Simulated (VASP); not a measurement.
# 2H-MoSSe monolayer: relaxation and electronic structure, part 2 of 3

Wanted: how 2H-MoSSe monolayer relaxes, and what it costs to take an electron out.

VASP 6.6.1; PBE with D3(BJ), no spin polarisation; plane waves and PAW (Se, Mo, S).

So far. Step 2 (Surface relaxation): The run ended after 9 ionic steps, 0.137 eV below its first step, once forces and stress met EDIFFG = -0.02.

### 3. Potential and states of the slab

A static run writes the electrostatic potential without exchange and correlation (LVHAR), which is flat in the vacuum and gives the level to count from. The dipole correction cancels the field that unlike faces would set up across the vacuum.

Input file INCAR:

```
SYSTEM = MoSeS
PREC = Normal
ENCUT = 340
EDIFF = 1E-06
NELM = 120
ISMEAR = -1
SIGMA = 0.05
LREAL = .FALSE.
ALGO = Fast
GGA = PE
IVDW = 12
NBANDS = 22
LORBIT = 11
LWAVE = .FALSE.
LCHARG = .TRUE.
IDIPOL = 3
LDIPOL = .TRUE.
DIPOL = 0.5 0.5 0.502
LVHAR = .TRUE.
LVACPOTAV = .TRUE.
LELF = .TRUE.
NEDOS = 1500
```

Input file POSCAR:

```
MoSeS
1.0
    3.2153530674      0.0000000000      0.0000000000
   -1.6076765337      2.7845774385      0.0000000000
    0.0000000000      0.0000000000     21.3930713782
Se Mo S
1 1 1
Direct
    0.3333333333      0.6666666667      0.4244974201
    0.0000000000      0.0000000000      0.5044786957
    0.3333333333      0.6666666667      0.5762540718
```

Input file KPOINTS:

```
Automatic mesh
0
Gamma
12 12 1
0 0 0
```

The projector-augmented-wave data sets are Se, Mo and S (PBE family, release 64).

On the command line:

```bash
mpirun -np 2 vasp_std
```

The log of the run:

```text
[banner, memory and clock lines left out]
running    2 mpi-ranks, on    1 nodes
 distrk:  each k-point on    2 cores,    1 groups
 distr:  one band on    1 cores,    2 groups

 POSCAR found type information on POSCAR SeMoS
 POSCAR found :  3 types and       3 ions
 LDA part: xc-table for (Slater+PW92), standard interpolation
 POSCAR, INCAR and KPOINTS ok, starting setup
 FFT: planning ... GRIDC
 FFT: planning ... GRID_SOFT
 FFT: planning ... GRID
 WAVECAR not read
 entering main loop
       N       E                     dE             d eps       ncg     rms          rms(c)
DAV:   1     0.909712239295E+02    0.90971E+02   -0.47277E+03   844   0.429E+02
DAV:   2    -0.126424626082E+02   -0.10361E+03   -0.94704E+02  1088   0.121E+02
DAV:   3    -0.220004232524E+02   -0.93580E+01   -0.92306E+01  1048   0.394E+01
DAV:   4    -0.221644765990E+02   -0.16405E+00   -0.16393E+00  1084   0.626E+00
DAV:   5    -0.221681711341E+02   -0.36945E-02   -0.36943E-02  1102   0.883E-01    0.223E+01
RMM:   6    -0.212263039537E+02    0.94187E+00   -0.24348E+00  1007   0.591E+00    0.779E+00
RMM:   7    -0.210565138772E+02    0.16979E+00   -0.67286E-01   965   0.328E+00    0.664E+00
RMM:   8    -0.208542314042E+02    0.20228E+00   -0.39539E-01  1034   0.259E+00    0.996E-01
RMM:   9    -0.208436199804E+02    0.10611E-01   -0.35156E-02  1145   0.104E+00    0.305E-01
RMM:  10    -0.208414765649E+02    0.21434E-02   -0.47723E-03  1093   0.345E-01    0.233E-01
RMM:  11    -0.208407329481E+02    0.74362E-03   -0.14741E-03  1101   0.173E-01    0.673E-02
RMM:  12    -0.208406427209E+02    0.90227E-04   -0.31247E-04  1118   0.825E-02    0.360E-02
RMM:  13    -0.208407358386E+02   -0.93118E-04   -0.20957E-04  1150   0.555E-02    0.476E-02
RMM:  14    -0.208408876227E+02   -0.15178E-03   -0.34073E-05  1148   0.279E-02    0.119E-02
RMM:  15    -0.208411572830E+02   -0.26966E-03   -0.53811E-05  1172   0.261E-02    0.878E-03
RMM:  16    -0.208412364407E+02   -0.79158E-04   -0.70159E-06  1158   0.129E-02    0.415E-03
RMM:  17    -0.208412926767E+02   -0.56236E-04   -0.33553E-06  1098   0.756E-03    0.538E-03
RMM:  18    -0.208413209222E+02   -0.28246E-04   -0.71894E-07   999   0.400E-03    0.162E-03
RMM:  19    -0.208413259725E+02   -0.50503E-05   -0.23834E-07   976   0.207E-03    0.119E-03
RMM:  20    -0.208413290806E+02   -0.31081E-05   -0.14517E-07   950   0.150E-03    0.347E-04
RMM:  21    -0.208413297490E+02   -0.66833E-06   -0.17026E-08   785   0.789E-04
|                                                                             |
|           W    W    AA    RRRRR   N    N  II  N    N   GGGG   !!!           |
|           W    W   A  A   R    R  NN   N  II  NN   N  G    G  !!!           |
|           W    W  A    A  R    R  N N  N  II  N N  N  G       !!!           |
|           W WW W  AAAAAA  RRRRR   N  N N  II  N  N N  G  GGG   !            |
|           WW  WW  A    A  R   R   N   NN  II  N   NN  G    G                |
|           W    W  A    A  R    R  N    N  II  N    N   GGGG   !!!           |
|                                                                             |
|     Did not find any points to average over, which means that no vacuum     |
|     field-free region was found. Please increase the size of  your cell     |
|     in the dimension of the dipole correction to obtain accurate            |
|     workfunction values.                                                    |
|                                                                             |

   1 F= -.21843364E+02 E0= -.21843364E+02  d E =-.675699E-08
```

Run time: 12 s. Hardware: 2 MPI ranks of AMD EPYC 9R14 (Zen 4), shared host; peak memory 0.29 GiB; 22 s of CPU time.

From OUTCAR (step 3):

```text
  LATTYP: Found a hexagonal cell.
 ALAT       =     3.2153530674
 C/A-ratio  =     6.6534128383

The static configuration has the point symmetry C_3v.

 Found     19 irreducible k-points:

   k-points           NKPTS =     19   k-points in BZ     NKDIM =     19   number of bands    NBANDS=     22

   dimension x,y,z NGX =    16 NGY =   16 NGZ =   96
   dimension x,y,z NGXF=    32 NGYF=   32 NGZF=  192

   ENCUT  =  340.0 eV  24.99 Ry    5.00 a.u.   4.83  4.83 32.16*2*pi/ulx,y,z

   NELECT =      18.0000    total number of electrons

 dipolmoment           0.000000      0.000000      0.037312 electrons x Angstroem

 E-fermi :  -1.6912

 k-point     1 :       0.0000    0.0000    0.0000
  band No.  band energies     occupation
    ...
      5      -4.9203      2.00000
      6      -4.4966      2.00000
      7      -3.6433      2.00000
      8      -3.6433      2.00000
      9      -2.6207      2.00000
     10       0.3962      0.00000
     11       0.3962      0.00000
     12       0.7244      0.00000
     13       0.7244      0.00000
     14       2.2204      0.00000
    ...

 k-point     2 :       0.0833   -0.0000    0.0000
  band No.  band energies     occupation
    ...
      5      -4.8386      2.00000
      6      -4.6813      2.00000
      7      -3.7819      2.00000
      8      -3.5845      2.00000
      9      -2.6444      2.00000
     10       0.2068      0.00000
     11       0.3094      0.00000
     12       0.4635      0.00000
     13       0.6747      0.00000
     14       2.3966      0.00000
    ...

 Edisp (eV)   -1.00203

  Total      -0.08300    -0.08300    -0.12685     0.00000     0.00000     0.00000
  in kB      -0.69426    -0.69426    -1.06109     0.00000     0.00000     0.00000
  external pressure =       -0.82 kB  Pullay stress =        0.00 kB

  energy-cutoff  :      340.00
  volume of cell :      191.54
      direct lattice vectors                 reciprocal lattice vectors
     3.215353067  0.000000000  0.000000000     0.311007836  0.179560458  0.000000000
    -1.607676534  2.784577438  0.000000000     0.000000000  0.359120916  0.000000000
     0.000000000  0.000000000 21.393071378     0.000000000  0.000000000  0.046744106

 POSITION                                       TOTAL-FORCE (eV/Angst)
 -----------------------------------------------------------------------------------
     -0.00000      1.85638      9.08130         0.000000     -0.000000      0.013242
      0.00000      0.00000     10.79235        -0.000000     -0.000000      0.000765
     -0.00000      1.85638     12.32784        -0.000000      0.000000     -0.014006
 -----------------------------------------------------------------------------------
    total drift:                                0.000001     -0.000003      0.000472

  FREE ENERGIE OF THE ION-ELECTRON SYSTEM (eV)
  ---------------------------------------------------
  free  energy   TOTEN  =       -21.8433642012 eV

  energy  without entropy=      -21.8433641945  energy(sigma->0) =      -21.84336420

 vacuum level on the upper side and lower side of the slab         3.479         2.725

 total charge
# of ion       s       p       d       tot
------------------------------------------
    1        1.481   2.330   0.064   3.875
    2        0.406   0.570   4.410   5.385
    3        1.362   2.331   0.000   3.694
--------------------------------------------------
tot          3.249   5.231   4.473  12.953

[... 2 parts as in an earlier step ...]

[... 6 further parts left out ...]
```

Numbers from this step:

```
electronic cycles                                 : 21
free energy (TOTEN)                               : -21.84 eV
dipole moment                                     : 0, 0, 0.03731 e·Å
vacuum levels                                     : 3.479, 2.725 eV
ionisation potentials of the upper and lower face : 5.987, 5.233 eV
electron affinities of the upper and lower face   : 4.313, 3.559 eV
```

The density of states has structure finer than the step of the table below, so its rows give means over 1 eV, whole bins alone (the curve runs from -12.0 to 9.67 eV). Peaks (eV: height): total -3.8: 5.37, 8.3: 5.22, 9.1: 5.36, 9.6: 6.68; Se s -3.7: 0.102, 1.9: 0.046, 8.3: 0.0722, 9.6: 0.0648; Se p -3.7: 0.824, -3.1: 0.732, -1.7: 0.820, -1.4: 1.04; Se d 8.0: 0.193, 8.3: 0.226, 8.7: 0.164, 9.2: 0.232; Mo s -3.7: 0.298, 6.8: 0.257, 8.0: 0.235, 8.3: 0.320.

The density of states by energy, zero at the valence-band top; means over each step; 7 of 9 lines; values in states/eV/cell:

| energy (eV) | total | Se s | Se p | Se d | Mo s | Mo p | Mo d |
| --- | --- | --- | --- | --- | --- | --- | --- |
| -7 | 0 | 0 | 0 | 0 | 0 | 0 | 0 |
| -6 | 0.304 | 0.00135 | 0.0672 | 8.2e-4 | 0.0317 | 0.00675 | 0.0371 |
| -5 | 2.57 | 0.0159 | 0.424 | 0.00983 | 0.118 | 0.0691 | 0.588 |
| -4 | 2.26 | 0.0403 | 0.360 | 0.00916 | 0.104 | 0.0832 | 0.498 |
| -3 | 2.54 | 0.0120 | 0.371 | 0.0110 | 0.0236 | 0.0651 | 0.834 |
| -2 | 2.63 | 0.0184 | 0.514 | 0.0117 | 0.0127 | 0.101 | 0.747 |
| -1 | 2.60 | 0.0115 | 0.496 | 0.0160 | 0.0133 | 0.117 | 0.904 |
| 0 | 1.10 | 0.00147 | 0.0814 | 0.00390 | 0.00767 | 0.0223 | 0.612 |
| 1 | 0.00302 | 2.9e-5 | 2.7e-4 | 2.5e-5 | 5.4e-5 | 1.8e-5 | 0.00181 |
| 2 | 2.85 | 0.0208 | 0.268 | 0.0222 | 0.0214 | 0.0250 | 1.79 |
| 3 | 3.06 | 0.0198 | 0.280 | 0.0385 | 0.0115 | 0.0322 | 1.63 |
| 4 | 1.90 | 0.0205 | 0.264 | 0.0249 | 0.00219 | 0.00549 | 0.887 |
| 5 | 0.449 | 0.00692 | 0.0270 | 0.00192 | 0.00325 | 0.00138 | 0.108 |
| 6 | 1.45 | 0.00624 | 0.0220 | 0.0294 | 0.0844 | 0.0226 | 0.0571 |
| 7 | 2.41 | 0.0137 | 0.0431 | 0.0604 | 0.121 | 0.0625 | 0.0907 |
| 8 | 3.50 | 0.0384 | 0.0778 | 0.131 | 0.167 | 0.118 | 0.107 |
| 9 | 3.38 | 0.0206 | 0.0693 | 0.133 | 0.0764 | 0.114 | 0.148 |

Zero at the Fermi level. Table of planar average of the electrostatic potential by height:

| height (Å) | planar average of the electrostatic potential (eV) |
| --- | --- |
| 0 | 4.80 |
| 1 | 4.42 |
| 2 | 4.42 |
| 3 | 4.42 |
| 4 | 4.42 |
| 5 | 4.42 |
| 6 | 4.41 |
| 7 | 4.30 |
| 8 | 2.19 |
| 9 | -11.4 |
| 10 | -5.12 |
| 11 | -8.25 |
| 12 | -11.7 |
| 13 | -1.18 |
| 14 | 4.91 |
| 15 | 5.16 |
| 16 | 5.17 |
| 17 | 5.17 |
| 18 | 5.17 |
| 19 | 5.17 |
| 20 | 5.17 |
| 21 | 5.16 |

Density of states in the PAW spheres, an atom over height of the layer and energy from the Fermi level.

Ten even steps from '_' (0.00 states/eV) to '@' (1.42 states/eV), each cell a mean:
```
______
______
______
__::__
..@@::
::%%::
==++::
++##--
==++--
::**--
..++::
==%%++
::++--
==##==
......
::==::
==##==
::--..
______
______
______
______
```
Columns: height of the layer (Å) from 9.1 to 12.3 (not evenly spaced); rows upwards: energy from the Fermi level (eV) from -7.9 to 0.5.

Electrostatic potential energy in the ca plane at fractional y = 0.667, with atoms of Se and S within 0.2 Å of it. With pseudopotentials it is smooth inside the atoms' cores, unlike the true potential.

Ten even steps from '0' (-51 eV) to '9' (3 eV), each cell a mean:
```
99999999999999999999998777789999999999999999
99999999999999999999998766789999999999999999
99999999999999999987788877888889999999999999
99999999999999999862137888863248999999999999
99999999999999999821204899820006999999999999
99999999999999999721304899820006999999999999
99999999999999999851026888851138999999999999
99999999999999999987678877887789999999999999
```
Columns run along c (16.0 Å, from fractional 0.09 to 0.84 of the cell; values clipped at the 3rd and 97th percentile), rows up along a (3.2 Å). Atoms in or near the plane, at fractional coordinates: Se at (0.42, 0.33), S at (0.58, 0.33).

Valence density in the ca plane at fractional y = 0.667, with atoms of Se and S within 0.2 Å of it. It is the smooth field of the valence electrons, not physical close to the nuclei.

Ten even steps from '0' (0.0 e/Å³) to '9' (1.1 e/Å³), each cell a mean:
```
00000000000000112223332211000000000000000000
00000000000000111223332211000000000000000000
00000000000001234332223443200000000000000000
00000000000013666642225898620000000000000000
00000000000025733652236956941000000000000000
00000000000026722652237936941000000000000000
00000000000014666642225898730000000000000000
00000000000001345432223454210000000000000000
```
Columns run along c (16.0 Å, from fractional 0.17 to 0.91 of the cell), rows up along a (3.2 Å). Atoms in or near the plane, at fractional coordinates: Se at (0.42, 0.33), S at (0.58, 0.33).

ELF in the ca plane at fractional y = 0.667, with atoms of Se and S within 0.2 Å of it. It is the smooth field of the valence electrons, not physical close to the nuclei.

Ten even steps from '0' (0.00) to '9' (0.94), each cell a mean:
```
00000000000001234321111233210000000000000000
00000000000001223211111222100000010000000000
00000000000246777752224677653100000000000000
00000000013689988874237888998521000000000000
00000000235899976774237756999751000000000000
00000000235899975774237746999752100000000000
00000101113789988874237888998631000000000000
00000000001357888752224788764200000000000000
```
Columns run along c (16.0 Å, from fractional 0.17 to 0.91 of the cell), rows up along a (3.2 Å). Atoms in or near the plane, at fractional coordinates: Se at (0.42, 0.33), S at (0.58, 0.33).

The map of layer states is cut here 0.5 eV above the Fermi level, so it leaves out the states above that.

The vacuum level lies 5.99 eV above the highest filled level at the upper face; the two faces differ by 0.75 eV, the step that the slab's dipole of 0.037 e·Å makes.

VASP counts the dipole in electrons times Å, so a positive number points the physical dipole along −c.

The program found no field-free point at its default tolerance, but its printed level agrees with the flat part of the planar average.

### 4. The slab in a field, field -0.1

A field across the slab, with the atoms held, gives the electronic response: the dipole changes linearly with the field, and the energy has a linear term from the slab's own dipole and a quadratic one from its polarisability.

Input file INCAR:

```
SYSTEM = MoSeS
PREC = Normal
ENCUT = 340
EDIFF = 1E-06
NELM = 120
ISMEAR = -1
SIGMA = 0.05
LREAL = .FALSE.
ALGO = Fast
GGA = PE
IVDW = 12
NBANDS = 15
LORBIT = 11
LWAVE = .FALSE.
LCHARG = .FALSE.
KPAR = 2
IDIPOL = 3
LDIPOL = .TRUE.
DIPOL = 0.5 0.5 0.502
EFIELD = -0.1
LVHAR = .TRUE.
```

POSCAR is that of step 3.

KPOINTS is that of step 3.

On the command line:

```bash
mpirun -np 2 vasp_std
```

The log of the run:

```text
[... set-up lines as in an earlier step ...]
 entering main loop
       N       E                     dE             d eps       ncg     rms          rms(c)
DAV:   1     0.107889927125E+03    0.10789E+03   -0.50881E+03   578   0.638E+02
DAV:   2    -0.108642043617E+02   -0.11875E+03   -0.11030E+03   854   0.156E+02
DAV:   3    -0.219264100704E+02   -0.11062E+02   -0.10918E+02   787   0.585E+01
DAV:   4    -0.221428704553E+02   -0.21646E+00   -0.21593E+00   720   0.965E+00
DAV:   5    -0.221482146664E+02   -0.53442E-02   -0.53432E-02   795   0.143E+00    0.223E+01
RMM:   6    -0.212069481237E+02    0.94127E+00   -0.34717E+00   619   0.994E+00    0.735E+00
RMM:   7    -0.210055182064E+02    0.20143E+00   -0.10269E+00   618   0.592E+00    0.650E+00
RMM:   8    -0.208469080604E+02    0.15861E+00   -0.55263E-01   634   0.436E+00    0.103E+00
RMM:   9    -0.208408002712E+02    0.61078E-02   -0.65381E-02   683   0.191E+00    0.331E-01
RMM:  10    -0.208387442451E+02    0.20560E-02   -0.11111E-02   677   0.662E-01    0.198E-01
RMM:  11    -0.208381268656E+02    0.61738E-03   -0.26226E-03   688   0.328E-01    0.101E-01
RMM:  12    -0.208382294006E+02   -0.10254E-03   -0.79604E-04   752   0.152E-01    0.481E-02
RMM:  13    -0.208384537119E+02   -0.22431E-03   -0.39303E-04   683   0.102E-01    0.689E-02
RMM:  14    -0.208384646293E+02   -0.10917E-04   -0.65093E-05   712   0.492E-02    0.294E-02
RMM:  15    -0.208386863187E+02   -0.22169E-03   -0.92544E-05   692   0.472E-02    0.256E-02
RMM:  16    -0.208388325908E+02   -0.14627E-03   -0.46219E-05   705   0.325E-02    0.158E-02
RMM:  17    -0.208388818883E+02   -0.49297E-04   -0.10634E-05   672   0.184E-02    0.498E-03
RMM:  18    -0.208389102803E+02   -0.28392E-04   -0.36589E-06   581   0.100E-02    0.330E-03
RMM:  19    -0.208389248544E+02   -0.14574E-04   -0.24337E-06   543   0.805E-03    0.280E-03
RMM:  20    -0.208389276612E+02   -0.28068E-05   -0.48947E-07   466   0.430E-03    0.152E-03
RMM:  21    -0.208389282357E+02   -0.57455E-06   -0.19805E-07   388   0.237E-03
   1 F= -.21840963E+02 E0= -.21840963E+02  d E =-.706223E-08
```

Run time: 8.6 s. Hardware: 2 MPI ranks; peak memory 0.32 GiB; 16 s of CPU time.

From OUTCAR (step 4):

```text
The static configuration has the point symmetry C_3v.

 Found     19 irreducible k-points:

   NELECT =      18.0000    total number of electrons

 dipolmoment           0.000000      0.000000      0.010822 electrons x Angstroem

 E-fermi :  -1.6976

 k-point     1 :       0.0000    0.0000    0.0000
  band No.  band energies     occupation
    ...
      5      -4.9238      2.00000
      6      -4.5092      2.00000
      7      -3.6495      2.00000
      8      -3.6495      2.00000
      9      -2.6182      2.00000
     10       0.3952      0.00000
     11       0.3952      0.00000
     12       0.7146      0.00000
     13       0.7146      0.00000
     14       1.9722      0.00000
    ...

 k-point     2 :       0.0833   -0.0000    0.0000
  band No.  band energies     occupation
    ...
      5      -4.8417      2.00000
      6      -4.6904      2.00000
      7      -3.7885      2.00000
      8      -3.5945      2.00000
      9      -2.6415      2.00000
     10       0.2012      0.00000
     11       0.3034      0.00000
     12       0.4634      0.00000
     13       0.6641      0.00000
     14       2.1392      0.00000
    ...

 Edisp (eV)   -1.00203

  Total      -0.08396    -0.08396    -0.12808     0.00000     0.00000     0.00000
  in kB      -0.70234    -0.70234    -1.07137     0.00000     0.00000     0.00000
  external pressure =       -0.83 kB  Pullay stress =        0.00 kB

 POSITION                                       TOTAL-FORCE (eV/Angst)
 -----------------------------------------------------------------------------------
     -0.00000      1.85638      9.08130         0.000000     -0.000000      0.017599
      0.00000      0.00000     10.79235        -0.000000      0.000000     -0.007176
     -0.00000      1.85638     12.32784        -0.000000     -0.000000     -0.010424
 -----------------------------------------------------------------------------------
    total drift:                                0.000001     -0.000003      0.000465

  FREE ENERGIE OF THE ION-ELECTRON SYSTEM (eV)
  ---------------------------------------------------
  free  energy   TOTEN  =       -21.8409626880 eV

  energy  without entropy=      -21.8409626809  energy(sigma->0) =      -21.84096268

 vacuum level on the upper side and lower side of the slab         4.241         1.972

 total charge
# of ion       s       p       d       tot
------------------------------------------
    1        1.481   2.332   0.063   3.876
    2        0.406   0.569   4.409   5.385
    3        1.363   2.330   0.000   3.693
--------------------------------------------------
tot          3.249   5.231   4.473  12.953

[... 8 parts as in an earlier step ...]

[... 5 further parts left out ...]
```

Numbers from this step:

```yaml
fermi_energy: -1.698 eV
dipole_moment: 0, 0, 0.01082 e·Å
gap_on_the_k_mesh: 1.674 eV
least_direct_gap_on_the_k_mesh: 1.674 eV
```

Zero at the Fermi level. Planar average of the electrostatic potential against height:

| height (Å) | planar average of the electrostatic potential (eV) |
| --- | --- |
| 0 | 4.80 |
| 1 | 3.73 |
| 2 | 3.82 |
| 3 | 3.92 |
| 4 | 4.02 |
| 5 | 4.12 |
| 6 | 4.22 |
| 7 | 4.21 |
| 8 | 2.16 |
| 9 | -11.4 |
| 10 | -5.13 |
| 11 | -8.24 |
| 12 | -11.7 |
| 13 | -1.16 |
| 14 | 4.99 |
| 15 | 5.33 |
| 16 | 5.44 |
| 17 | 5.54 |
| 18 | 5.64 |
| 19 | 5.74 |
| 20 | 5.84 |
| 21 | 5.90 |

Energy at zero smearing: -21.84096 eV.

[end of part 2 of 3]

[Lines on the potential files, build, host, timing and source positions are cut from VASP's logs without a mark.]

[Logs are printed without paths, hosts, clocks, repeated set-up lines and the standing remarks that a program may print on its own settings, such as how far it seeks lower states.]

[Hosts, paths, dates, database ids (printed as entryN), source tags and the programs' standing remarks are cut or masked in the printed files.]

[In band tables of VASP the shares of atoms and orbitals are scaled to a sum of 1 inside the atoms' spheres.]

[Runs that stopped without an error message from VASP are left out.]
